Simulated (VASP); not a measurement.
# CsSb6I (P1) in VASP: single point with r2SCAN

Aim: the single point of CsSb6I with r2SCAN.

All numbers are computed with VASP 6.6.1; they aren't measurements. Logs are shortened: lines on timing, memory, paths and dates and some standing lists are left out, and cuts for length are marked.

**1. Starting point**

The typed cell holds 8 atoms: a = 6.372 Å, b = 6.618 Å, c = 6.472 Å, α = 95.37°, β = 97.43°, γ = 98.25°.

The cell was built by a generator and needn't be a form met in nature.

**2. Single point, r2SCAN**

Contents of POSCAR:

```
CsSb6I
1.0
    6.3704552200     -0.1123403600     -0.0723107000
   -0.8328793200      6.5647473800      0.0622464800
   -0.7782683600     -0.7701986000      6.3785724400
Sb Cs I
6 1 1
Direct
    0.0729600000      0.8015980000      0.6972150000
    0.7101620000      0.0740320000      0.8102350000
    0.8164060000      0.7168870000      0.0697150000
    0.9119920000      0.1876610000      0.3054560000
    0.3081620000      0.9184310000      0.1962100000
    0.1846310000      0.3081810000      0.9284510000
    0.4891750000      0.4866510000      0.5028820000
    0.0071490000      0.0107700000      0.9954460000
```

Contents of INCAR.step1:

```
ALGO     = Normal         # electronic algorithm
EDIFF    = 1E-4           # SCF threshold, eV
ENCUT    = 520            # plane-wave cutoff, eV
GGA      = PE             # functional
ISMEAR   = -1             # smearing method
LASPH    = T              # aspherical terms in the spheres
LCHARG   = F              # write CHGCAR
LREAL    = F              # projectors in reciprocal space
LWAVE    = T              # write WAVECAR
NBANDS   = 33             # bands
NELM     = 100            # most SCF steps
PREC     = Accurate       # precision mode
SIGMA    = 0.1            # smearing width, eV
```

Contents of INCAR.step2:

```
ALGO     = Normal         # electronic algorithm
EDIFF    = 1E-6           # SCF threshold, eV
ENCUT    = 520            # plane-wave cutoff, eV
ISIF     = 2              # what is computed and relaxed
ISMEAR   = -1             # smearing method
ISTART   = 1            
LASPH    = T              # aspherical terms in the spheres
LCHARG   = F              # write CHGCAR
LMIXTAU  = T            
LREAL    = F              # projectors in reciprocal space
LWAVE    = F              # write WAVECAR
METAGGA  = R2SCAN         # meta-GGA
NBANDS   = 33             # bands
NELM     = 100            # most SCF steps
PREC     = Accurate       # precision mode
SIGMA    = 0.1            # smearing width, eV
```

Contents of KPOINTS:

```
Automatic mesh
0
Gamma
  3 3 3
  0.5 0 0.5
```

Potentials or basis: VASP PAW PBE potentials, release 64 (Sb, Cs_sv, I).

Command:

```
> cat potpaw_PBE.64/Sb/POTCAR potpaw_PBE.64/Cs_sv/POTCAR potpaw_PBE.64/I/POTCAR > POTCAR
> cp INCAR.step1 INCAR
> mpirun -np 1 vasp_std > vasp.out
> cp INCAR.step2 INCAR
> mpirun -np 1 vasp_std > vasp.out
```

OUTCAR:

```text
EDIFF = 1E-6
   ENCUT = 520
   ISIF = 2
   ISMEAR = -1
   ISTART = 1
   LASPH = T
   LREAL = F
   METAGGA = R2SCAN
   NELM = 100
   PREC = Accurate

 ion  position               nearest neighbor table
   1  0.073  0.802  0.697-   8 2.39   3 3.13   2 3.24   5 3.35   6 3.48
   2  0.710  0.074  0.810-   8 2.22   3 3.13   6 3.16   1 3.24   4 3.27   4 3.76
   3  0.816  0.717  0.070-   8 2.27   2 3.13   1 3.13   5 3.19   4 3.28
   4  0.912  0.188  0.305-   8 2.42   6 3.27   2 3.27   3 3.28   5 3.40   2 3.76
   5  0.308  0.918  0.196-   8 2.36   3 3.19   1 3.35   6 3.37   4 3.40
   6  0.185  0.308  0.928-   8 2.23   2 3.16   4 3.27   5 3.37   1 3.48
   7  0.489  0.487  0.503-
   8  0.007  0.011  0.995-   2 2.22   6 2.23   3 2.27   5 2.36   1 2.39   4 2.42

  LATTYP: Found a triclinic cell.
 ALAT       =     6.3718560015
 B/A-ratio  =     1.5147034713
 C/A-ratio  =     1.8284117902
 COS(alpha) =     0.0066909343
 COS(beta)  =     0.5565566642
 COS(gamma) =     0.7469079056

  Lattice vectors:

 A1 = (  -6.3704552200,   0.1123403600,   0.0723107000)
 A2 = (  -7.1487235800,  -0.6578582400,   6.4508831400)
 A3 = (  -6.4250661800,   7.4472863400,  -6.2440152600)

Analysis of symmetry for initial positions (statically):
=====================================================================
 Subroutine PRICEL returns:
 Original cell was already a primitive cell.

 Routine SETGRP: Setting up the symmetry group for a
 triclinic supercell.

 Subroutine GETGRP returns: Found  1 space group operations
 (whereof  1 operations were pure point group operations)
 out of a pool of  2 trial point group operations.

The static configuration has the point symmetry C_1 .

Analysis of symmetry for dynamics (positions and initial velocities):
=====================================================================
 Subroutine PRICEL returns:
 Original cell was already a primitive cell.

 Routine SETGRP: Setting up the symmetry group for a
 triclinic supercell.

 Subroutine GETGRP returns: Found  1 space group operations
 (whereof  1 operations were pure point group operations)
 out of a pool of  2 trial point group operations.

The dynamic configuration has the point symmetry C_1 .

 Subroutine INISYM returns: Found  1 space group operations
 (whereof  1 operations are pure point group operations),
[... 97 lines left out ...]
   EDIFF  = 0.1E-05   stopping-criterion for ELM
   LREAL  =      F    real-space projection
   EDIFFG = 0.1E-04   stopping-criterion for IOM
   NSW    =      0    number of steps for IOM
   IBRION =     -1    ionic relax: 0-MD 1-quasi-New 2-CG
   NFREE  =      0    steps in history (QN), initial steepest desc. (CG)
   ISIF   =      2    stress and relaxation
   ISYM   =      2    0-nonsym 1-usesym 2-fastsym
   POTIM  = 0.5000    time-step for ionic-motion
   TEBEG  =    0.0;   TEEND  =   0.0 temperature during run
   PSTRESS=    0.0 pullay stress
   NELECT =      46.0000    total number of electrons
   NUPDOWN=      -1.0000    fix difference up-down
   EMIN   =  10.00;   EMAX   =-10.00  energy-range for DOS
   EFERMI =   0.00;   METHOD = LEGACY
   ISMEAR =    -1;   SIGMA  =   0.10  broadening in eV -4-tet -1-fermi 0-gaus
   EFERMI_NEDOS =   21; number of points for ismear=-14 and -15
   IALGO  =     38    algorithm
   IMIX   =      4    mixing-type and parameters
     AMIX     =   0.40;   BMIX     =  1.00
     AMIX_MAG =   1.60;   BMIX_MAG =  1.00
  volume/ion in A,a.u.               =      33.26       224.43
  Fermi-wavevector in a.u.,A,eV,Ry     =   0.912021  1.723470 11.317084  0.831782
  Thomas-Fermi vector in A             =   2.036368
   LORBIT       =      0    0 simple, 1 ext, 2 COOP (PROOUT), +10 PAW based schemes
   METAGGA = R2SCAN    functional components
   LHFCALC =     F    Hartree Fock is set to
   AEXX    =    0.0000 exact exchange contribution
   IVDW    =     0    specifies the selected vdW correction
   LEPSILON=     F    determine dielectric tensor
   LRPA    =     F    only Hartree local field effects (RPA)
 non-spin polarized calculation
  energy-cutoff  :      520.00
  volume of cell :      266.05
 maximum number of plane-waves:      7176
   NGX = 23   NGY = 25   NGZ = 25

 number of electron      45.9999999 magnetization

 Free energy of the ion-electron system (eV)
  ---------------------------------------------------
  ext. energy  EPLUGINS =         0.00000000
  ---------------------------------------------------
  free energy    TOTEN  =      -182.24980330 eV

  energy without entropy =     -182.03814450  energy(sigma->0) =     -182.14397390

 E-fermi :   5.7397     XC(G=0):  -9.4220

 val. band max:        5.7283823370   @ k =  -0.1667  -0.0000   0.1667
 cond. band min:       5.7718918770   @ k =   0.5000   0.3333   0.1667
 fundamental gap:      0.0435095400
 Fermi energy:         5.7397447826

 k-point     1 :       0.1667    0.0000    0.1667
  band No.  band energies     occupation
      1     -16.7401      2.00000
      2     -15.0838      2.00000
      3      -7.6014      2.00000
      4      -7.3255      2.00000
      5      -6.7871      2.00000
      6      -3.5274      2.00000
[... 493 lines left out ...]
     32      10.1640      0.00000
     33      10.5284      0.00000

------------------------ aborting loop because EDIFF is reached ----------------------------------------

  FORCE on cell =-STRESS in cart. coord.  units (eV):
  Direction    XX          YY          ZZ          XY          YZ          ZX
  --------------------------------------------------------------------------------------
  -------------------------------------------------------------------------------------
  Total       51.3593465     61.4134381     42.6247967      3.8065399     -4.2097031      7.3619061
  in kB      309.2873557    369.8333634    256.6876635     22.9230846    -25.3509443     44.3335953
  external PRESSURE =     311.9361275 kB  Pullay stress =       0.0000000 kB

 VOLUME and BASIS-vectors are now :
 -----------------------------------------------------------------------------
  energy-cutoff  :      520.00
  volume of cell :      266.05
      direct lattice vectors                 reciprocal lattice vectors
     6.370455220 -0.112340360 -0.072310700     0.157568918  0.019786057  0.021614569
    -0.832879320  6.564747380  0.062246480     0.002902674  0.152519072  0.018770506
    -0.778268360 -0.770198600  6.378572440     0.001757954 -0.001264081  0.156836749

 POSITION                                       TOTAL-FORCE (eV/Angst)
 -----------------------------------------------------------------------------------
     -0.74547      4.71710      4.49186         2.832882     -4.405643     -7.063806
      3.83182     -0.21782      5.12140       -12.489227      4.179240     -8.021450
      4.54954      4.56077      0.43027        -5.582930    -11.835322      2.673556
      5.41578      0.89423      1.89411        -3.068433      3.253424      6.414592
      1.04549      5.84353      1.28643         7.379472     -3.353667      5.174198
      0.19692      1.28730      5.92802         5.798774     13.068096     -2.416485
      2.31957      2.75247      3.20259         0.096140      0.122238     -0.033604
     -0.73815     -0.69679      6.34968         5.033323     -1.028367      3.272999
 -----------------------------------------------------------------------------------
    total drift:                               -0.000383     -0.000257      0.000333

  FREE ENERGIE OF THE ION-ELECTRON SYSTEM (eV)
  ---------------------------------------------------
  free  energy   TOTEN  =      -182.2498033035 eV

  energy  without entropy=     -182.0381444960  energy(sigma->0) =     -182.14397390
```

OSZICAR.step1:

```text
N       E                     dE             d eps       ncg     rms          rms(c)
DAV:   1     0.298982021345E+03    0.29898E+03   -0.15708E+04   924   0.110E+03
DAV:   2     0.222370050669E+02   -0.27675E+03   -0.26528E+03  1109   0.194E+02
DAV:   3    -0.573501467746E+01   -0.27972E+02   -0.27199E+02  1109   0.667E+01
DAV:   4    -0.640227377858E+01   -0.66726E+00   -0.66459E+00  1120   0.118E+01
DAV:   5    -0.641462581698E+01   -0.12352E-01   -0.12347E-01  1200   0.174E+00    0.243E+01
DAV:   6    -0.607793621467E+01    0.33669E+00   -0.36084E-01  1166   0.234E+00    0.149E+01
DAV:   7    -0.596695925305E+01    0.11098E+00   -0.31786E-01  1144   0.194E+00    0.186E+00
DAV:   8    -0.596032421697E+01    0.66350E-02   -0.45691E-02  1069   0.890E-01    0.111E+00
DAV:   9    -0.595971178069E+01    0.61244E-03   -0.78521E-03  1168   0.300E-01    0.581E-01
DAV:  10    -0.595938885903E+01    0.32292E-03   -0.86503E-04  1120   0.118E-01    0.222E-01
DAV:  11    -0.595931070174E+01    0.78157E-04   -0.31541E-04   943   0.762E-02
   1 F= -.59593107E+01 E0= -.58456240E+01  d E =-.227373E+00
```

It took 4.6 min on 1 thread of Intel Xeon Platinum 8559C (Emerald Rapids), shared host; peak memory 0.42 GiB.

What came out:

```yaml
Free_energy: -182.2498 eV
Pressure: 31.2 GPa
Largest_force: 15.420 eV/Å
Band_gap_on_the_k_mesh: 0.04 eV, indirect (least direct gap 0.19 eV)
```

Forces in eV/Å, atoms in the order of the input:
```
Sb    2.833  -4.406  -7.064
Sb  -12.489   4.179  -8.021
Sb   -5.583 -11.835   2.674
Sb   -3.068   3.253   6.415
Sb    7.379  -3.354   5.174
Sb    5.799  13.068  -2.416
Cs    0.096   0.122  -0.034
I     5.033  -1.028   3.273
```

Levels at points of the mesh, in eV from the valence-band top:
```
           k point  band 20  band 21  band 22  band 23  band 24  band 25  band 26  band 27
(0.50, 0.00, 0.50)    -1.06    -0.79    -0.34    -0.10     0.29     0.55     0.86     1.62
```

Caveat: the pressure on the cell as given is tens of GPa; the PAW data sets were made with another functional, which shifts forces and pressure a little; spin-orbit coupling is left out, which moves the levels of the heavy elements. A k mesh can miss the band edges.
